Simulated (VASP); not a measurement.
# LuSe2 (R-3m) in VASP: single point with PBEsol

Aim: the single point of LuSe2 with PBEsol.

Program: VASP 6.6.1. These are calculated values, not measurements. Logs are shortened: lines on timing, memory, paths and dates and some standing lists are left out, and cuts for length are marked.

### 1 The cell of the first run

It takes space group R-3m (No. 166, trigonal). The conventional cell has a = 4.084 Å, b = 4.084 Å, c = 16.056 Å, α = 90.00°, β = 90.00°, γ = 120.00°. Lu (site symmetry -3m) has 6 Se at 2.76 Å within 3.6 Å. Se (site symmetry 3m) has 4 Lu at 2.76 to 3.92 Å and 12 Se at 3.43 to 4.08 Å within 4.1 Å.

### 2 Single point, PBEsol

Contents of POSCAR:

```
LuSe2
1.0
    2.0422302706      1.1790821965      5.3521560667
   -2.0422302706      1.1790821965      5.3521560667
    0.0000000000     -2.3581643929      5.3521560667
Lu Se
1 2
Direct
    0.0000000000      0.0000000000      0.0000000000
    0.2443042974      0.2443042974      0.2443042974
    0.7556957026      0.7556957026      0.7556957026
```

Contents of INCAR.step1:

```
SYSTEM = LuSe2
PREC = Accurate
ENCUT = 520
EDIFF = 1E-6
ISMEAR = 0
SIGMA = 0.05
LREAL = .False.
LASPH = .True.
NELM = 100
ALGO = Normal
ISIF = 2
LWAVE = .False.
LCHARG = .True.
GGA = PS
NBANDS = 26
```

Contents of KPOINTS.step1:

```
regular mesh
0
Gamma
  10 10 10
  0 0 0
```

Contents of INCAR.step2:

```
SYSTEM = LuSe2
PREC = Accurate
ENCUT = 520
EDIFF = 1E-6
ISMEAR = -5
SIGMA = 0.05
LREAL = .False.
LASPH = .True.
NELM = 100
ALGO = Normal
ISIF = 2
LWAVE = .False.
LCHARG = .False.
GGA = PS
LORBIT = 11
NBANDS = 26
NEDOS = 2001
ICHARG = 11
```

Contents of KPOINTS.step2:

```
regular mesh
0
Gamma
  15 15 15
  0 0 0
```

Potentials or basis: VASP PAW PBE potentials, release 64 (Lu, Se).

Started as:

```sh
> cat potpaw_PBE.64/Lu/POTCAR potpaw_PBE.64/Se/POTCAR > POTCAR
> cp INCAR.step1 INCAR
> cp KPOINTS.step1 KPOINTS
> mpirun -np 1 vasp_std > vasp.out
> cp INCAR.step2 INCAR
> cp KPOINTS.step2 KPOINTS
> mpirun -np 1 vasp_std > vasp.out
```

OUTCAR:

```text
SYSTEM = LuSe2
   PREC = Accurate
   ENCUT = 520
   EDIFF = 1E-6
   ISMEAR = -5
   LREAL = .False.
   LASPH = .True.
   NELM = 100
   ISIF = 2
   GGA = PS
   LORBIT = 11
   ICHARG = 11

 ion  position               nearest neighbor table
   1  0.000  0.000  0.000-   3 2.76   2 2.76   3 2.76   3 2.76   2 2.76   2 2.76
   2  0.244  0.244  0.244-   1 2.76   1 2.76   1 2.76
   3  0.756  0.756  0.756-   1 2.76   1 2.76   1 2.76

  LATTYP: Found a trigonal (rhomboedric) cell.
 ALAT       =     5.8486335042
 COS(alpha) =     0.7561455988

  Lattice vectors:

 A1 = (   2.0422302706,   1.1790821965,   5.3521560667)
 A2 = (  -2.0422302706,   1.1790821965,   5.3521560667)
 A3 = (   0.0000000000,  -2.3581643929,   5.3521560667)

Analysis of symmetry for initial positions (statically):
=====================================================================
 Subroutine PRICEL returns:
 Original cell was already a primitive cell.

 Routine SETGRP: Setting up the symmetry group for a
 trigonal (rhombohedral) supercell.

 Subroutine GETGRP returns: Found 12 space group operations
 (whereof 12 operations were pure point group operations)
 out of a pool of 12 trial point group operations.

The static configuration has the point symmetry D_3d.

Analysis of symmetry for dynamics (positions and initial velocities):
=====================================================================
 Subroutine PRICEL returns:
 Original cell was already a primitive cell.

 Routine SETGRP: Setting up the symmetry group for a
 trigonal (rhombohedral) supercell.

 Subroutine GETGRP returns: Found 12 space group operations
 (whereof 12 operations were pure point group operations)
 out of a pool of 12 trial point group operations.

The dynamic configuration has the point symmetry D_3d.

 Subroutine INISYM returns: Found 12 space group operations
 (whereof 12 operations are pure point group operations),
 and found     1 'primitive' translations

----------------------------------------------------------------------------------------

                                     Primitive cell

  volume of cell :      77.3266

  direct lattice vectors                    reciprocal lattice vectors
     2.042230271  1.179082197  5.352156067     0.244830374  0.141352882  0.062280197
    -2.042230271  1.179082197  5.352156067    -0.244830374  0.141352882  0.062280197
     0.000000000 -2.358164393  5.352156067     0.000000000 -0.282705764  0.062280197

  length of vectors
     5.848633504  5.848633504  5.848633504     0.289484666  0.289484666  0.289484666

  position of ions in fractional coordinates (direct lattice)
     0.000000000  0.000000000  0.000000000
     0.244304297  0.244304297  0.244304297
     0.755695703  0.755695703  0.755695703

  ion indices of the primitive-cell ions
   primitive index   ion index
                 1           1
                 2           2
                 3           3

----------------------------------------------------------------------------------------

 KPOINTS: regular mesh

Automatic generation of k-mesh.
 Grid dimensions read from file:
 generate k-points for:   15   15   15

 Generating k-lattice:

  Cartesian coordinates                     Fractional coordinates (reciprocal lattice)
     0.016322025  0.009423525  0.004152013     0.066666667 -0.000000000  0.000000000
    -0.016322025  0.009423525  0.004152013    -0.000000000  0.066666667  0.000000000
     0.000000000 -0.018847051  0.004152013     0.000000000  0.000000000  0.066666667

  Length of vectors
     0.019298978  0.019298978  0.019298978

  Shift w.r.t. Gamma in fractional coordinates (k-lattice)
     0.000000000  0.000000000  0.000000000

 TETIRR: Found   1695 inequivalent tetrahedra from    20250

 Subroutine IBZKPT returns following result:
 ===========================================

 Found    344 irreducible k-points:

 Following reciprocal coordinates:
            Coordinates               Weight
  0.000000  0.000000  0.000000      1.000000
  0.066667 -0.000000  0.000000      6.000000
  0.133333 -0.000000  0.000000      6.000000
  0.200000 -0.000000  0.000000      6.000000
  0.266667 -0.000000  0.000000      6.000000
  0.333333 -0.000000  0.000000      6.000000
[... 16 lines left out ...]
  0.133333  0.133333  0.000000      6.000000
  0.200000  0.133333  0.000000     12.000000
 [... further k-points ...]
   k-points           NKPTS =    344   k-points in BZ     NKDIM =    344   number of bands    NBANDS=     26
   number of dos      NEDOS =   2001   number of ions     NIONS =      3
   total plane-waves  NPLWV = 110592
   dimension x,y,z NGX =    48 NGY =   48 NGZ =   48
   dimension x,y,z NGXF=    96 NGYF=   96 NGZF=   96
   ions per type =               1   2
   NGX,Y,Z   is equivalent  to a cutoff of  13.64, 13.64, 13.64 a.u.
   NGXF,Y,Z  is equivalent  to a cutoff of  27.29, 27.29, 27.29 a.u.
 SYSTEM =  LuSe2
   PREC   = accura    normal or accurate (medium, high low for compatibility)
   ISTART =      0    job   : 0-new  1-cont  2-samecut
   ICHARG =     11    charge: 1-file 2-atom 10-const
   ISPIN  =      1    spin polarized calculation?
   LNONCOLLINEAR =      F non collinear calculations
   LSORBIT =      F    spin-orbit coupling
   LASPH  =      T    aspherical Exc in radial PAW
   ENCUT  =  520.0 eV  38.22 Ry    6.18 a.u.  10.87 10.87 10.87*2*pi/ulx,y,z
   NELM   =    100;   NELMIN=  2; NELMDL=  0     # of ELM steps
   EDIFF  = 0.1E-05   stopping-criterion for ELM
   LREAL  =      F    real-space projection
   EDIFFG = 0.1E-04   stopping-criterion for IOM
   NSW    =      0    number of steps for IOM
   IBRION =     -1    ionic relax: 0-MD 1-quasi-New 2-CG
   NFREE  =      0    steps in history (QN), initial steepest desc. (CG)
   ISIF   =      2    stress and relaxation
   ISYM   =      2    0-nonsym 1-usesym 2-fastsym
   POTIM  = 0.5000    time-step for ionic-motion
   TEBEG  =    0.0;   TEEND  =   0.0 temperature during run
   PSTRESS=    0.0 pullay stress
   NELECT =      37.0000    total number of electrons
   NUPDOWN=      -1.0000    fix difference up-down
   EMIN   =  10.00;   EMAX   =-10.00  energy-range for DOS
   EFERMI =   0.00;   METHOD = LEGACY
   ISMEAR =    -5;   SIGMA  =   0.05  broadening in eV -4-tet -1-fermi 0-gaus
   EFERMI_NEDOS =   21; number of points for ismear=-14 and -15
   IALGO  =     38    algorithm
   IMIX   =      4    mixing-type and parameters
     AMIX     =   0.40;   BMIX     =  1.00
     AMIX_MAG =   1.60;   BMIX_MAG =  1.00
  volume/ion in A,a.u.               =      25.78       173.94
  Fermi-wavevector in a.u.,A,eV,Ry     =   1.280459  2.419717 22.307788  1.639576
  Thomas-Fermi vector in A             =   2.412886
   LORBIT       =     11    0 simple, 1 ext, 2 COOP (PROOUT), +10 PAW based schemes
   GGA     = PS    functional components
   LHFCALC =     F    Hartree Fock is set to
   AEXX    =    0.0000 exact exchange contribution
   IVDW    =     0    specifies the selected vdW correction
   LEPSILON=     F    determine dielectric tensor
   LRPA    =     F    only Hartree local field effects (RPA)
 non-spin polarized calculation
 Fermi weights with tetrahedron method with Bloechl corrections
  energy-cutoff  :      520.00
  volume of cell :       77.33
 maximum number of plane-waves:      2126
 NGX is ok and might be reduce to    48

 number of electron      36.9999999 magnetization

 Free energy of the ion-electron system (eV)
  ---------------------------------------------------
  ext. energy  EPLUGINS =         0.00000000
  ---------------------------------------------------
  free energy    TOTEN  =       -16.31634935 eV

  energy without entropy =      -16.31634935  energy(sigma->0) =      -16.31634935

 E-fermi :   1.9127     XC(G=0):  -9.9300

 val. band max:        2.0497096621   @ k =   0.2000   0.2000   0.2000
 cond. band min:       1.9138973424   @ k =  -0.1333   0.1333   0.1333
 fundamental gap:     -0.1358123197
 Fermi energy:         1.9126817157

 k-point     1 :       0.0000    0.0000    0.0000
  band No.  band energies     occupation
      1     -53.3500      2.00000
      2     -24.1034      2.00000
      3     -23.9974      2.00000
      4     -23.9974      2.00000
      5     -10.9259      2.00000
      6      -9.1279      2.00000
[... 18 lines left out ...]
     25       8.4019      0.00000
     26       8.4019      0.00000

 k-point     2 :       0.0667   -0.0000    0.0000
  band No.  band energies     occupation
      1     -53.3499      2.00000
      2     -24.1025      2.00000
      3     -24.0021      2.00000
      4     -23.9984      2.00000
      5     -10.8891      2.00000
      6      -9.1462      2.00000
[... 18 lines left out ...]
     25       8.3495      0.00000
     26       8.4188      0.00000

 k-point     3 :       0.1333   -0.0000    0.0000
  band No.  band energies     occupation
      1     -53.3496      2.00000
      2     -24.0997      2.00000
      3     -24.0154      2.00000
      4     -24.0011      2.00000
      5     -10.7830      2.00000
      6      -9.1970      2.00000
[... 18 lines left out ...]
     25       8.2486      0.00000
     26       8.4595      0.00000

 k-point     4 :       0.2000   -0.0000    0.0000
  band No.  band energies     occupation
      1     -53.3493      2.00000
      2     -24.0957      2.00000
      3     -24.0348      2.00000
      4     -24.0051      2.00000
      5     -10.6209      2.00000
      6      -9.2694      2.00000
[... 18 lines left out ...]
     25       8.1866      0.00000
     26       8.7829      0.00000
[... 496 lines left out ...]
      1     -53.3497      2.00000
      2     -24.1006      2.00000
      3     -24.0109      2.00000
      4     -24.0004      2.00000
      5     -10.8222      2.00000
      6      -9.1735      2.00000
[... 18 lines left out ...]
     25       8.1809      0.00000
     26       8.6013      0.00000

 k-point    23 :       0.1333    0.1333    0.0000
  band No.  band energies     occupation
      1     -53.3496      2.00000
      2     -24.0999      2.00000
      3     -24.0154      2.00000
      4     -24.0011      2.00000
      5     -10.7621      2.00000
      6      -9.2285      2.00000
[... 18 lines left out ...]
     25       8.0879      0.00000
     26       8.7841      0.00000

 k-point    24 :       0.2000    0.1333    0.0000
  band No.  band energies     occupation
      1     -53.3494      2.00000
      2     -24.0974      2.00000
      3     -24.0268      2.00000
      4     -24.0042      2.00000
      5     -10.6528      2.00000
      6      -9.2851      2.00000
[... 18 lines left out ...]
     25       8.5725      0.00000
     26       8.9758      0.00000

 [... further k-points ...]
[... 5 lines left out ...]
  --------------------------------------------------------------------------------------
  -------------------------------------------------------------------------------------
  Total       -0.0620950     -0.0620950     -0.0971355      0.0000000     -0.0000000      0.0000000
  in kB       -1.2865855     -1.2865855     -2.0126105      0.0000000     -0.0000000      0.0000000
  external PRESSURE =      -1.5285938 kB  Pullay stress =       0.0000000 kB

 VOLUME and BASIS-vectors are now :
 -----------------------------------------------------------------------------
  energy-cutoff  :      520.00
  volume of cell :       77.33
      direct lattice vectors                 reciprocal lattice vectors
     2.042230271  1.179082197  5.352156067     0.244830374  0.141352882  0.062280197
    -2.042230271  1.179082197  5.352156067    -0.244830374  0.141352882  0.062280197
     0.000000000 -2.358164393  5.352156067     0.000000000 -0.282705764  0.062280197

 POSITION                                       TOTAL-FORCE (eV/Angst)
 -----------------------------------------------------------------------------------
      0.00000      0.00000      0.00000         0.000000      0.000000      0.000000
      0.00000      0.00000      3.92266         0.000000     -0.000000     -0.035406
      0.00000      0.00000     12.13380         0.000000      0.000000      0.035406
 -----------------------------------------------------------------------------------
    total drift:                                0.000000     -0.000000     -0.000000

  FREE ENERGIE OF THE ION-ELECTRON SYSTEM (eV)
  ---------------------------------------------------
  free  energy   TOTEN  =       -16.3163493468 eV

  energy  without entropy=      -16.3163493468  energy(sigma->0) =      -16.31634935

 total charge

# of ion       s       p       d       f       tot
--------------------------------------------------
    1        2.250   6.093   0.861  14.007  23.210
    2        1.470   2.350   0.022   0.000   3.842
    3        1.470   2.350   0.022   0.000   3.842
--------------------------------------------------
tot          5.189  10.794   0.904  14.007  30.893
```

Wall time 46 min (1 thread of AMD EPYC, shared host); peak memory 0.83 GiB.

What came out:

```yaml
Valence_electrons_inside_the_program's_atomic_spheres: Lu 23.21; Se 3.84
```

Levels at points of the mesh, in eV from the Fermi level:
| k point | band 15 | band 16 | band 17 | band 18 | band 19 | band 20 | band 21 | band 22 | band 23 | band 24 |
| --- | --- | --- | --- | --- | --- | --- | --- | --- | --- | --- |
| (0.00, 0.00, 0.00) | -2.15 | -2.15 | 0.36 | 0.36 | 1.18 | 3.20 | 3.20 | 4.00 | 4.83 | 5.68 |

Caveat: the PAW data sets were made with another functional, which shifts forces and pressure a little; spin-orbit coupling is left out, which moves the levels of the heavy elements; tetrahedron occupations give inexact forces and stress in metals.
